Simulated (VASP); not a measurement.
# Cu5C2 in VASP: a series of runs

The runs below take Cu5C2 through single point, with optB88-vdW, optB86b-vdW, rev-vdW-DF2.

Program: VASP 6.6.1. These are calculated values, not measurements. Logs are shortened: lines on timing, memory, paths and dates and some standing lists are left out, and cuts for length are marked.

### Step 1. The slab as given

The cell holds a slab with vacuum, 7 atoms: a = 2.556 Å, b = 2.556 Å, c = 24.748 Å, α = 90.00°, β = 90.00°, γ = 120.00°.

The cell was built by a generator and needn't be a form met in nature.

### Step 2. Single point, optB88-vdW

INCAR reads:

```
SYSTEM = Cu5C2
AGGAC    = 0.0          
ALGO     = Normal         ! electronic algorithm
EDIFF    = 1E-7           ! SCF threshold, eV
ENCUT    = 520            ! plane-wave cutoff, eV
GGA      = BO             ! functional
ISIF     = 2              ! what is computed and relaxed
ISMEAR   = -1             ! smearing method
LASPH    = .True.         ! aspherical terms in the spheres
LCHARG   = .True.         ! write CHGCAR
LELF     = .True.         ! ELF
LREAL    = .False.        ! projectors in reciprocal space
LUSE_VDW = .True.       
LVACPOTAV= .True.       
LVHAR    = .True.       
LWAVE    = .False.        ! write WAVECAR
NBANDS   = 40             ! bands
NELM     = 80             ! most SCF steps
PARAM1   = 0.1833333333 
PARAM2   = 0.22         
PREC     = Accurate       ! precision mode
SIGMA    = 0.05           ! smearing width, eV
```

KPOINTS reads:

```
k-points
0
Gamma
  12 12 1
  0 0 0
```

POSCAR reads:

```
Cu5C2
1.0
    2.5560000000      0.0000000000      0.0000000000
   -1.2780000000      2.2135609321      0.0000000000
    0.0000000000      0.0000000000     24.7480000000
Cu C
5 2
Direct
    0.0000000000      0.0000000000      0.2626474867
    0.3333333333      0.6666666667      0.3469775335
    0.6666666667      0.3333333333      0.4313075804
    0.0000000000      0.0000000000      0.5156376273
    0.3333333333      0.6666666667      0.5999676742
    0.3333333333      0.6666666667      0.7373525133
    0.6666666667      0.3333333333      0.7373525133
```

Potentials or basis: VASP PAW PBE potentials, release 64 (Cu, C).

On the command line:

```bash
cat potpaw_PBE.64/Cu/POTCAR potpaw_PBE.64/C/POTCAR > POTCAR
mpirun -np 1 vasp_std > vasp.out
```

OUTCAR:

```text
SYSTEM = Cu5C2
   EDIFF = 1E-7
   ENCUT = 520
   GGA = BO
   ISIF = 2
   ISMEAR = -1
   LASPH = .True.
   LREAL = .False.
   NELM = 80
   PREC = Accurate

 ion  position               nearest neighbor table
   1  0.000  0.000  0.263-   2 2.56   2 2.56   2 2.56
   2  0.333  0.667  0.347-   1 2.56   1 2.56   1 2.56   3 2.56   3 2.56   3 2.56
   3  0.667  0.333  0.431-   2 2.56   4 2.56   2 2.56   4 2.56   4 2.56   2 2.56
   4  0.000  0.000  0.516-   3 2.56   5 2.56   3 2.56   5 2.56   3 2.56   5 2.56
   5  0.333  0.667  0.600-   4 2.56   4 2.56   4 2.56
   6  0.333  0.667  0.737-   7 1.48   7 1.48   7 1.48
   7  0.667  0.333  0.737-   6 1.48   6 1.48   6 1.48

  LATTYP: Found a hexagonal cell.
 ALAT       =     2.5560000000
 C/A-ratio  =     9.6823161189

  Lattice vectors:

 A1 = (   2.5560000000,   0.0000000000,   0.0000000000)
 A2 = (  -1.2780000000,   2.2135609321,   0.0000000000)
 A3 = (   0.0000000000,   0.0000000000,  24.7480000000)

Analysis of symmetry for initial positions (statically):
=====================================================================
 Subroutine PRICEL returns:
 Original cell was already a primitive cell.

 Routine SETGRP: Setting up the symmetry group for a
 hexagonal supercell.

 Subroutine GETGRP returns: Found  6 space group operations
 (whereof  6 operations were pure point group operations)
 out of a pool of 24 trial point group operations.

The static configuration has the point symmetry C_3v.

Analysis of symmetry for dynamics (positions and initial velocities):
=====================================================================
 Subroutine PRICEL returns:
 Original cell was already a primitive cell.

 Routine SETGRP: Setting up the symmetry group for a
 hexagonal supercell.

 Subroutine GETGRP returns: Found  6 space group operations
 (whereof  6 operations were pure point group operations)
 out of a pool of 24 trial point group operations.

The dynamic configuration has the point symmetry C_3v.

 Subroutine INISYM returns: Found  6 space group operations
 (whereof  6 operations are pure point group operations),
 and found     1 'primitive' translations

----------------------------------------------------------------------------------------

                                     Primitive cell

  volume of cell :     140.0208

  direct lattice vectors                    reciprocal lattice vectors
     2.556000000  0.000000000  0.000000000     0.391236307  0.225880387  0.000000000
    -1.278000000  2.213560932  0.000000000     0.000000000  0.451760774  0.000000000
     0.000000000  0.000000000 24.748000000     0.000000000  0.000000000  0.040407306

  length of vectors
     2.556000000  2.556000000 24.748000000     0.451760774  0.451760774  0.040407306

  position of ions in fractional coordinates (direct lattice)
     0.000000000  0.000000000  0.262647487
     0.333333333  0.666666667  0.346977534
     0.666666667  0.333333333  0.431307580
     0.000000000  0.000000000  0.515637627
     0.333333333  0.666666667  0.599967674
     0.333333333  0.666666667  0.737352513
     0.666666667  0.333333333  0.737352513

  ion indices of the primitive-cell ions
   primitive index   ion index
                 1           1
                 2           2
                 3           3
                 4           4
                 5           5
                 6           6
                 7           7

----------------------------------------------------------------------------------------

 KPOINTS: k-points

Automatic generation of k-mesh.
 Grid dimensions read from file:
 generate k-points for:   12   12    1

 Generating k-lattice:

  Cartesian coordinates                     Fractional coordinates (reciprocal lattice)
     0.032603026  0.018823366  0.000000000     0.083333333  0.000000000  0.000000000
     0.000000000  0.037646731  0.000000000     0.000000000  0.083333333  0.000000000
     0.000000000  0.000000000  0.040407306     0.000000000  0.000000000  1.000000000

  Length of vectors
     0.037646731  0.037646731  0.040407306

  Shift w.r.t. Gamma in fractional coordinates (k-lattice)
     0.000000000  0.000000000  0.000000000

 Subroutine IBZKPT returns following result:
 ===========================================

 Found     19 irreducible k-points:

 Following reciprocal coordinates:
            Coordinates               Weight
  0.000000  0.000000  0.000000      1.000000
  0.083333 -0.000000  0.000000      6.000000
  0.166667 -0.000000  0.000000      6.000000
  0.250000 -0.000000  0.000000      6.000000
  0.333333  0.000000  0.000000      6.000000
  0.416667  0.000000  0.000000      6.000000
[... 11 lines left out ...]
  0.333333  0.250000  0.000000     12.000000
  0.333333  0.333333  0.000000      2.000000
   k-points           NKPTS =     19   k-points in BZ     NKDIM =     19   number of bands    NBANDS=     40
   number of dos      NEDOS =    301   number of ions     NIONS =      7
   total plane-waves  NPLWV =  76800
   dimension x,y,z NGX =    20 NGY =   20 NGZ =  192
   dimension x,y,z NGXF=    40 NGYF=   40 NGZF=  384
   ions per type =               5   2
   NGX,Y,Z   is equivalent  to a cutoff of  13.01, 13.01, 12.90 a.u.
   NGXF,Y,Z  is equivalent  to a cutoff of  26.02, 26.02, 25.80 a.u.
 SYSTEM =  Cu5C2
   PREC   = accura    normal or accurate (medium, high low for compatibility)
   ISTART =      0    job   : 0-new  1-cont  2-samecut
   ICHARG =      2    charge: 1-file 2-atom 10-const
   ISPIN  =      1    spin polarized calculation?
   LNONCOLLINEAR =      F non collinear calculations
   LSORBIT =      F    spin-orbit coupling
   LASPH  =      T    aspherical Exc in radial PAW
   ENCUT  =  520.0 eV  38.22 Ry    6.18 a.u.   4.75  4.75 46.01*2*pi/ulx,y,z
   NELM   =     80;   NELMIN=  2; NELMDL= -5     # of ELM steps
   EDIFF  = 0.1E-06   stopping-criterion for ELM
   LREAL  =      F    real-space projection
   EDIFFG = 0.1E-05   stopping-criterion for IOM
   NSW    =      0    number of steps for IOM
   IBRION =     -1    ionic relax: 0-MD 1-quasi-New 2-CG
   NFREE  =      0    steps in history (QN), initial steepest desc. (CG)
   ISIF   =      2    stress and relaxation
   ISYM   =      2    0-nonsym 1-usesym 2-fastsym
   POTIM  = 0.5000    time-step for ionic-motion
   TEBEG  =    0.0;   TEEND  =   0.0 temperature during run
   PSTRESS=    0.0 pullay stress
   NELECT =      63.0000    total number of electrons
   NUPDOWN=      -1.0000    fix difference up-down
   EMIN   =  10.00;   EMAX   =-10.00  energy-range for DOS
   EFERMI =   0.00;   METHOD = LEGACY
   ISMEAR =    -1;   SIGMA  =   0.05  broadening in eV -4-tet -1-fermi 0-gaus
   EFERMI_NEDOS =   21; number of points for ismear=-14 and -15
   IALGO  =     38    algorithm
   IMIX   =      4    mixing-type and parameters
     AMIX     =   0.40;   BMIX     =  1.00
     AMIX_MAG =   1.60;   BMIX_MAG =  1.00
  volume/ion in A,a.u.               =      20.00       134.99
  Fermi-wavevector in a.u.,A,eV,Ry     =   1.254462  2.370590 21.411149  1.573675
  Thomas-Fermi vector in A             =   2.388266
   LORBIT       =      0    0 simple, 1 ext, 2 COOP (PROOUT), +10 PAW based schemes
   GGA     = BO    functional components
   LHFCALC =     F    Hartree Fock is set to
   AEXX    =    0.0000 exact exchange contribution
   IVDW_NL    =     1    kernel type
   BPARAM     = 6.3000
   IVDW    =     0    specifies the selected vdW correction
   LEPSILON=     F    determine dielectric tensor
   LRPA    =     F    only Hartree local field effects (RPA)
 non-spin polarized calculation
  energy-cutoff  :      520.00
  volume of cell :      140.02
 maximum number of plane-waves:      3801
 NGX is ok and might be reduce to    20
   NGX =  9   NGY =  9   NGZ = 93

 number of electron      63.0000006 magnetization

 Free energy of the ion-electron system (eV)
  ---------------------------------------------------
  ext. energy  EPLUGINS =         0.00000000
  ---------------------------------------------------
  free energy    TOTEN  =       -18.52045674 eV

  energy without entropy =      -18.50250786  energy(sigma->0) =      -18.51148230

 E-fermi :   1.5364     XC(G=0):  -8.0239

 val. band max:        1.4987307290   @ k =   0.4167   0.0000   0.0000
 cond. band min:       1.5600255866   @ k =   0.2500   0.0833   0.0000
 fundamental gap:      0.0612948576
 Fermi energy:         1.5363931337

 k-point     1 :       0.0000    0.0000    0.0000
  band No.  band energies     occupation
      1     -17.0928      2.00000
      2      -7.3916      2.00000
      3      -6.5607      2.00000
      4      -5.5995      2.00000
      5      -5.1206      2.00000
      6      -3.9868      2.00000
[... 32 lines left out ...]
     39       7.3257      0.00000
     40       8.1246      0.00000

 k-point     2 :       0.0833   -0.0000    0.0000
  band No.  band energies     occupation
      1     -16.9398      2.00000
      2      -7.1689      2.00000
      3      -6.3447      2.00000
      4      -5.4129      2.00000
      5      -4.9237      2.00000
      6      -3.8052      2.00000
[... 32 lines left out ...]
     39       7.4923      0.00000
     40       8.3182      0.00000

 k-point     3 :       0.1667   -0.0000    0.0000
  band No.  band energies     occupation
      1     -16.4829      2.00000
      2      -6.5181      2.00000
      3      -5.7199      2.00000
      4      -4.8661      2.00000
      5      -4.3688      2.00000
      6      -3.8055      2.00000
[... 638 lines left out ...]
  band No.  band energies     occupation
      1     -11.8444      2.00000
      2     -10.0502      2.00000
      3      -7.5507      2.00000
      4      -2.6688      2.00000
      5      -2.6479      2.00000
      6      -2.4839      2.00000
[... 32 lines left out ...]
     39       8.2367      0.00000
     40       8.6930      0.00000

 k-point    19 :       0.3333    0.3333    0.0000
  band No.  band energies     occupation
      1     -10.7462      2.00000
      2     -10.7459      2.00000
      3      -8.2529      2.00000
      4      -2.4453      2.00000
      5      -2.3934      2.00000
      6      -2.3909      2.00000
[... 32 lines left out ...]
     39       7.5555      0.00000
     40       8.2236      0.00000

------------------------ aborting loop because EDIFF is reached ----------------------------------------

  FORCE on cell =-STRESS in cart. coord.  units (eV):
  Direction    XX          YY          ZZ          XY          YZ          ZX
  --------------------------------------------------------------------------------------
  -------------------------------------------------------------------------------------
  Total       -4.9437103     -4.9437103     -0.3536266      0.0000000      0.0000000      0.0000000
  in kB      -56.5680431    -56.5680431     -4.0463468      0.0000000      0.0000000      0.0000000
  external PRESSURE =     -39.0608110 kB  Pullay stress =       0.0000000 kB

 VOLUME and BASIS-vectors are now :
 -----------------------------------------------------------------------------
  energy-cutoff  :      520.00
  volume of cell :      140.02
      direct lattice vectors                 reciprocal lattice vectors
     2.556000000  0.000000000  0.000000000     0.391236307  0.225880387  0.000000000
    -1.278000000  2.213560932  0.000000000     0.000000000  0.451760774  0.000000000
     0.000000000  0.000000000 24.748000000     0.000000000  0.000000000  0.040407306

 POSITION                                       TOTAL-FORCE (eV/Angst)
 -----------------------------------------------------------------------------------
      0.00000      0.00000      6.50000        -0.000000      0.000000      0.007952
     -0.00000      1.47571      8.58700         0.000000      0.000000      0.026059
      1.27800      0.73785     10.67400        -0.000000     -0.000000      0.011327
      0.00000      0.00000     12.76100        -0.000000      0.000000     -0.026559
     -0.00000      1.47571     14.84800         0.000000     -0.000000      0.015652
     -0.00000      1.47571     18.24800        -0.000000      0.000000     -0.031030
      1.27800      0.73785     18.24800        -0.000000      0.000000     -0.003402
 -----------------------------------------------------------------------------------
    total drift:                                0.000002     -0.000001      0.006302

  FREE ENERGIE OF THE ION-ELECTRON SYSTEM (eV)
  ---------------------------------------------------
  free  energy   TOTEN  =       -18.5204567448 eV

  energy  without entropy=      -18.5025078634  energy(sigma->0) =      -18.51148230

Total vdW correction in eV:     12.0890677
```

Wall time 10 min (1 thread of Intel Xeon Platinum 8259CL at 2.50GHz (Skylake/Cascade Lake), shared host); peak memory 0.68 GiB.

What came out:

- Free energy: -18.5205 eV
- Largest force: 0.031 eV/Å
- Band gap on the k mesh: none (metal or under the smearing width)

Forces on the atoms (eV/Å):
```
Cu   0.000  0.000  0.008
Cu   0.000  0.000  0.026
Cu   0.000  0.000  0.011
Cu   0.000  0.000 -0.027
Cu   0.000  0.000  0.016
C    0.000  0.000 -0.031
C    0.000  0.000 -0.003
```

Caveat: the PAW data sets were made with another functional, which shifts forces and pressure a little.

### Step 3. Single point, optB86b-vdW

Edit INCAR of step 2 so:

```diff
@@ -5,3 +5,3 @@
 ENCUT    = 520            ! plane-wave cutoff, eV
-GGA      = BO             ! functional
+GGA      = MK             ! functional
 ISIF     = 2              ! what is computed and relaxed
@@ -18,4 +18,4 @@
 NELM     = 80             ! most SCF steps
-PARAM1   = 0.1833333333 
-PARAM2   = 0.22         
+PARAM1   = 0.1234       
+PARAM2   = 1.0          
 PREC     = Accurate       ! precision mode
```

KPOINTS is that of step 2.

POSCAR is that of step 2.

Potentials or basis: VASP PAW PBE potentials, release 64 (Cu, C).

On the command line:

```bash
cat potpaw_PBE.64/Cu/POTCAR potpaw_PBE.64/C/POTCAR > POTCAR
mpirun -np 1 vasp_std > vasp.out
```

It took 10 min on 1 thread of Intel Xeon Platinum 8259CL at 2.50GHz (Skylake/Cascade Lake), shared host; peak memory 0.67 GiB.

The run converged. Its results:

| Item | Value |
| --- | --- |
| Free energy | -19.5713 eV |
| Largest force | 0.122 eV/Å |
| Band gap on the k mesh | none (metal or under the smearing width) |

Forces in eV/Å, atoms in the order of the input:
```
Cu   0.000  0.000  0.122
Cu   0.000  0.000  0.029
Cu   0.000  0.000  0.004
Cu   0.000  0.000 -0.018
Cu   0.000  0.000 -0.085
C    0.000  0.000 -0.038
C    0.000  0.000 -0.014
```

Levels at points of the mesh, in eV from the Fermi level:
```tsv
k point	band 29	band 30	band 31	band 32	band 33	band 34	band 35	band 36
(0.00, 0.00, 0.00)	-1.91	-1.71	-1.71	-1.60	-1.60	-0.91	-0.17	3.29
(0.50, 0.00, 0.00)	-1.36	-0.31	0.52	1.07	1.36	1.56	1.76	4.14
```

Caveat: the PAW data sets were made with another functional, which shifts forces and pressure a little.

### Step 4. Single point, rev-vdW-DF2

Edit INCAR of step 3 so:

```diff
@@ -19,4 +19,5 @@
 PARAM1   = 0.1234       
-PARAM2   = 1.0          
+PARAM2   = 0.711357     
 PREC     = Accurate       ! precision mode
 SIGMA    = 0.05           ! smearing width, eV
+ZAB_VDW  = -1.8867
```

KPOINTS is that of step 3.

POSCAR is that of step 3.

On the command line:

```bash
cat potpaw_PBE.64/Cu/POTCAR potpaw_PBE.64/C/POTCAR > POTCAR
mpirun -np 1 vasp_std > vasp.out
```

It took 9.4 min on 1 thread of Intel Xeon Platinum 8259CL at 2.50GHz (Skylake/Cascade Lake), shared host; peak memory 0.68 GiB.

The run converged. Its results:

```
Free energy            : -21.3544 eV
Largest force          : 0.098 eV/Å
Band gap on the k mesh : none (metal or under the smearing width)
```

Forces in eV/Å, atoms in the order of the input:
```
Cu   0.000  0.000  0.098
Cu   0.000  0.000  0.031
Cu   0.000  0.000  0.005
Cu   0.000  0.000 -0.021
Cu   0.000  0.000 -0.069
C    0.000  0.000 -0.035
C    0.000  0.000 -0.009
```

Levels at points of the mesh, in eV from the Fermi level:
```
           k point  band 30  band 31  band 32  band 33  band 34  band 35
(0.00, 0.00, 0.00)    -1.71    -1.71    -1.61    -1.61    -0.91    -0.17
(0.50, 0.00, 0.00)    -0.30     0.53     1.07     1.36     1.57     1.76
```

Caveat: the PAW data sets were made with another functional, which shifts forces and pressure a little.

### Step 5. The runs side by side

```tsv
level	gap on the mesh (eV)	largest force (eV/Å)
optB88-vdW	none	0.03
optB86b-vdW	none	0.12
rev-vdW-DF2	none	0.10
```

Alike in all rows: task single point; potentials or basis VASP PAW PBE potentials, release 64 (Cu, C); no spin polarisation; cell as given; k mesh 12 × 12 × 1; cutoff (eV) 520; smearing fermi-dirac 0.05 eV.

Every run on the cell as given and a fine mesh finds a metal.

Caveats: the PAW data sets were made with another functional, which shifts forces and pressure a little.

Absolute energies hang on the potentials; compare differences alone.
